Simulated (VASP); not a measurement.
OSZICAR of a VASP run on YN (rock salt):

File OSZICAR:
```
       N       E                     dE             d eps       ncg     rms          rms(c)
DAV:   1     0.565227042715E+02    0.56523E+02   -0.86618E+03  1128   0.134E+03
DAV:   2    -0.183763474070E+02   -0.74899E+02   -0.68963E+02  1500   0.252E+02
DAV:   3    -0.217974677639E+02   -0.34211E+01   -0.33991E+01  1484   0.479E+01
DAV:   4    -0.219105598721E+02   -0.11309E+00   -0.11304E+00  1440   0.819E+00
DAV:   5    -0.219131163555E+02   -0.25565E-02   -0.25563E-02  1492   0.100E+00    0.322E+01
DAV:   6    -0.183896371417E+02    0.35235E+01   -0.17944E+01  1336   0.310E+01    0.330E+01
DAV:   7    -0.182398568857E+02    0.14978E+00   -0.13348E+00  1400   0.875E+00    0.244E+01
DAV:   8    -0.182342044243E+02    0.56525E-02   -0.28534E-01  1344   0.498E+00    0.880E+00
DAV:   9    -0.182205495107E+02    0.13655E-01   -0.56953E-02  1416   0.190E+00    0.717E-01
DAV:  10    -0.182206597475E+02   -0.11024E-03   -0.88093E-04  1360   0.303E-01    0.612E-01
DAV:  11    -0.182208261836E+02   -0.16644E-03   -0.91238E-04  1300   0.331E-01    0.851E-02
DAV:  12    -0.182208202759E+02    0.59077E-05   -0.81777E-05  1332   0.878E-02    0.134E-01
DAV:  13    -0.182208197858E+02    0.49008E-06   -0.35077E-06  1532   0.189E-02    0.372E-02
DAV:  14    -0.182208193126E+02    0.47320E-06   -0.79311E-07  1396   0.844E-03    0.150E-02
DAV:  15    -0.182208189416E+02    0.37102E-06   -0.41819E-07  1288   0.668E-03    0.499E-04
DAV:  16    -0.182208189227E+02    0.18930E-07   -0.72055E-09   616   0.969E-04
   1 F= -.18876696E+02 E0= -.18876696E+02  d E =0.000000E+00
```

### Question
Which electronic solver shows in the log?

### Answer
It is blocked Davidson (ALGO = Normal, or the opening steps of other solvers). The INCAR had ALGO = Normal.

### Question
Can the final energy be trusted as converged?

### Answer
The run converged. It stopped with EDIFF = 1E-7, NELM = 100 (PBE GGA with D3 dispersion (Becke-Johnson damping), plane waves, VASP's PBE PAW potentials (set 64)).

The compound is YN in the rock salt structure. It was relaxed first.
